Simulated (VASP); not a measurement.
Given:

```
Ag
1.0
    0.00000     2.07058     2.07058
    2.07058     0.00000     2.07058
    2.07058     2.07058     0.00000
Ag
1
Direct
  0.00000   0.00000   0.00000
```

Level of theory: PBE GGA, VASP's PBE PAW potentials (set 64) (plane waves; VASP). Run with 480 eV cut-off, 18×18×18 Γ-centred mesh, first-order Methfessel-Paxton smearing of 0.10 eV, potentials Ag.

Each row applies one change to this cell, which was relaxed at other settings and keeps the small stress of the first row; at a fixed cut-off the stress holds a Pulay part, so it need not integrate to ΔE exactly. Stress is in GPa, positive when the cell is compressed.

| change | ΔE (meV/atom) | σxx | σyy | σzz | largest shear component, with its sign (GPa) | largest force (eV/Å) |
|---|---|---|---|---|---|---|
| none | 0.0 | 0.36 | 0.36 | 0.36 | 0.00 | 0.000 |
| biaxial strain of +0.5 % in the xy plane | 0.1 | -0.60 | -0.60 | -0.43 | 0.00 | 0.000 |
| biaxial strain of -0.5 % in the xy plane | 1.0 | 1.39 | 1.39 | 1.20 | 0.00 | 0.000 |
| biaxial strain of +1.0 % in the xy plane | 1.3 | -1.49 | -1.49 | -1.17 | 0.00 | 0.000 |
| biaxial strain of -1.0 % in the xy plane | 3.1 | 2.51 | 2.51 | 2.07 | 0.00 | 0.000 |
| biaxial strain of +1.5 % in the xy plane | 3.4 | -2.33 | -2.33 | -1.86 | 0.00 | 0.000 |
| biaxial strain of -1.5 % in the xy plane | 6.5 | 3.71 | 3.71 | 2.98 | 0.00 | 0.000 |
| biaxial strain of +2.0 % in the xy plane | 6.5 | -3.11 | -3.11 | -2.49 | 0.00 | 0.000 |
| biaxial strain of -2.0 % in the xy plane | 11.3 | 4.98 | 4.98 | 3.96 | 0.00 | 0.000 |
| biaxial strain of +2.5 % in the xy plane | … | … | … | … | … | … |
| biaxial strain of -2.5 % in the xy plane | … | … | … | … | … | … |
| biaxial strain of +3.0 % in the xy plane | 15.2 | -4.50 | -4.50 | -3.67 | 0.00 | 0.000 |
| biaxial strain of -3.0 % in the xy plane | 24.9 | 7.65 | 7.65 | 6.29 | 0.00 | 0.000 |

**Question.** Complete the blanks.

**Answer.** 
- biaxial strain of -2.5 % in the xy plane, ΔE (meV/atom): 17.4
- biaxial strain of -2.5 % in the xy plane, σxx: 6.29
- biaxial strain of -2.5 % in the xy plane, σyy: 6.29
- biaxial strain of -2.5 % in the xy plane, σzz: 5.07
- biaxial strain of -2.5 % in the xy plane, largest shear component, with its sign (GPa): 0.00
- biaxial strain of -2.5 % in the xy plane, largest force (eV/Å): 0.000
- biaxial strain of +2.5 % in the xy plane, ΔE (meV/atom): 10.4
- biaxial strain of +2.5 % in the xy plane, σxx: -3.83
- biaxial strain of +2.5 % in the xy plane, σyy: -3.83
- biaxial strain of +2.5 % in the xy plane, σzz: -3.09
- biaxial strain of +2.5 % in the xy plane, largest shear component, with its sign (GPa): 0.00
- biaxial strain of +2.5 % in the xy plane, largest force (eV/Å): 0.000

Failed runs are left out, and for metals the shear rows, which the mesh's noise covers.

The compound is Ag in the fcc structure.
